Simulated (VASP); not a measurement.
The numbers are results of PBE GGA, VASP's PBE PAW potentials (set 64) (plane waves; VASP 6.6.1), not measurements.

A VASP calculation is set up with these files.

File KPOINTS:
```
Automatic mesh
0
Gamma
6 6 6
0 0 0
```

POSCAR:
```
SrTe
1
    0.0000000000     3.3300000000     3.3300000000
    3.3300000000     0.0000000000     3.3300000000
    3.3300000000     3.3300000000     0.0000000000
Sr Te
1 1
Direct
  0.0000000000   0.0000000000   0.0000000000
  0.5000000000   0.5000000000   0.5000000000
```

### INCAR
```
SYSTEM = SrTe
PREC = Accurate; ENCUT = 400; LREAL = .False.
LASPH = .True.
EDIFF = 1E-6; NELM = 100; ALGO = Normal
LMAXMIX = 4
ISMEAR = 1; SIGMA = 0.5
GGA = PE
ISIF = 2
LWAVE = .False.; LCHARG = .False.
```

POTCAR, in this order: Sr_sv Te (PBE.64 set). Program: vasp_std.

The resulting files:

### OSZICAR
```
       N       E                     dE             d eps       ncg     rms          rms(c)
DAV:   1     0.566018788331E+02    0.56602E+02   -0.60643E+03   384   0.934E+02
DAV:   2    -0.469660706186E+01   -0.61298E+02   -0.57933E+02   472   0.181E+02
DAV:   3    -0.816718447829E+01   -0.34706E+01   -0.34470E+01   564   0.383E+01
DAV:   4    -0.833841663718E+01   -0.17123E+00   -0.17101E+00   572   0.744E+00
DAV:   5    -0.833994508412E+01   -0.15284E-02   -0.15283E-02   508   0.847E-01    0.153E+01
DAV:   6    -0.824669451056E+01    0.93251E-01   -0.18401E-01   476   0.251E+00    0.923E+00
DAV:   7    -0.825108023911E+01   -0.43857E-02   -0.21273E-01   520   0.304E+00    0.891E-01
DAV:   8    -0.825049016457E+01    0.59007E-03   -0.26004E-02   464   0.798E-01    0.280E-01
DAV:   9    -0.825075331472E+01   -0.26315E-03   -0.90305E-04   500   0.243E-01    0.873E-02
DAV:  10    -0.825093968251E+01   -0.18637E-03   -0.15125E-04   460   0.856E-02    0.212E-02
DAV:  11    -0.825096455460E+01   -0.24872E-04   -0.29043E-05   492   0.368E-02    0.250E-02
DAV:  12    -0.825096499935E+01   -0.44475E-06   -0.19020E-06   504   0.788E-03
   1 F= -.82509650E+01 E0= -.82643348E+01  d E =0.401093E-01
```

**OUTCAR**
```
------------------------ aborting loop because EDIFF is reached ----------------------------------------
  FORCE on cell =-STRESS in cart. coord.  units (eV):
  Direction    XX          YY          ZZ          XY          YZ          ZX
  --------------------------------------------------------------------------------------
  Total        0.4056868      0.4056868      0.4056868      0.0000000      0.0000000     -0.0000000
  in kB        8.8011369      8.8011369      8.8011369      0.0000000      0.0000000     -0.0000000
  external PRESSURE =       8.8011369 kB  Pullay stress =       0.0000000 kB
  volume of cell :       73.85
      direct lattice vectors                 reciprocal lattice vectors
     0.000000000  3.330000000  3.330000000    -0.150150150  0.150150150  0.150150150
     3.330000000  0.000000000  3.330000000     0.150150150 -0.150150150  0.150150150
     3.330000000  3.330000000  0.000000000     0.150150150  0.150150150 -0.150150150
 POSITION                                       TOTAL-FORCE (eV/Angst)
 -----------------------------------------------------------------------------------
      0.00000      0.00000      0.00000         0.000000      0.000000      0.000000
      3.33000      3.33000      3.33000         0.000000     -0.000000     -0.000000
 -----------------------------------------------------------------------------------
    total drift:                                0.000000     -0.000000     -0.000000
  FREE ENERGIE OF THE ION-ELECTRON SYSTEM (eV)
  ---------------------------------------------------
  free  energy   TOTEN  =        -8.2509649993 eV

  energy  without entropy=       -8.2910742544  energy(sigma->0) =       -8.26433475
```
(Selected blocks of OUTCAR.)

The compound is SrTe in the rock salt structure. The cell was not relaxed at this level. The run is one of a series of settings (ISMEAR = 1, SIGMA = 0.5 against the base run), some of them coarse on purpose.
